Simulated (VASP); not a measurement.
A run of VASP 6.6.1 is set up as follows.

The input INCAR:

```
SYSTEM = HfTe2
PREC = Accurate
ENCUT = 520
EDIFF = 1E-6
ISMEAR = 0
SIGMA = 0.1
LREAL = .False.
LASPH = .True.
NELM = 100
ALGO = Fast
ISIF = 2
LWAVE = .False.
LCHARG = .False.
LDIPOL = .True.
IDIPOL = 3
DIPOL = 0.5 0.5 0.500
GGA = PE
IVDW = 12
NBANDS = 18
```

Contents of KPOINTS:

```
Automatic mesh
0
Gamma
  12 12 1
  0 0 0
```

Contents of POSCAR:

```
HfTe2
1.0
    3.9159222934      0.0000000000      0.0000000000
   -1.9579611467      3.3912881853      0.0000000000
    0.0000000000      0.0000000000     32.0000000000
Hf Te
1 2
Direct
    0.0000000000      0.0000000000      0.5000000000
    0.3333333333      0.6666666667      0.5558762496
    0.6666666667      0.3333333333      0.4441237504
```

Potentials or basis: VASP PAW PBE potentials, release 64 (Hf_pv, Te).

Run with:

```sh
$ cat potpaw_PBE.64/Hf_pv/POTCAR potpaw_PBE.64/Te/POTCAR > POTCAR
$ mpirun -np 1 vasp_std > vasp.out
```

What does it give for the dispersion energy per atom?

-0.303 eV.

What does it give for the band gap on the k mesh?

None (metal or under the smearing width).

Forces on the atoms (eV/Å):
```
Hf   0.000  0.000  0.000
Te   0.000  0.000 -0.010
Te   0.000  0.000  0.010
```

Spin-orbit coupling is left out, which matters for the levels of Hf, Te.

Timing: the PBE+D3(BJ) single point behind this (3 atoms in its input) took 12 min (wall time) on one MPI rank of Intel Xeon Platinum 8375C (Ice Lake). The host was shared with other jobs.
